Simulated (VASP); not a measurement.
Band gaps of Ge (diamond) from VASP (PAW), without and with spin-orbit coupling. Semilocal levels are at their own relaxed cell, hybrids and mBJ at PBE's; 0.00 means no gap at that level.  mBJ is a potential without an energy functional, so only the levels count.

The cell of the LDA run:

```cif
data_Ge2
_chemical_formula_sum 'Ge2'
_space_group_name_H-M_alt 'P 1'
_space_group_IT_number 1
_cell_length_a 3.97004
_cell_length_b 3.97004
_cell_length_c 3.97004
_cell_angle_alpha 60.000
_cell_angle_beta 60.000
_cell_angle_gamma 60.000
loop_
_space_group_symop_operation_xyz
  'x, y, z'
loop_
_atom_site_label
_atom_site_type_symbol
_atom_site_fract_x
_atom_site_fract_y
_atom_site_fract_z
_atom_site_occupancy
Ge1 Ge 0.00000 0.00000 0.00000 1
Ge2 Ge 0.25000 0.25000 0.25000 1
```

```csv
level,gap without SOC (eV),gap with SOC (eV)
LDA,0.07,(withheld)
mBJ (TB09),0.29,(withheld)
```

Problem. Fill in the missing entries.

Solution. 
- LDA, gap with SOC (eV): 0.00
- mBJ (TB09), gap with SOC (eV): 0.21

Only levels that ran to the end are used. Left out are those held back, those with too coarse a band path, GW runs whose mesh misses a band edge, hybrids' fits of cells that aren't cubic and levels without matching references; a question may draw on a part of the rest.

The compound is Ge in the diamond structure.
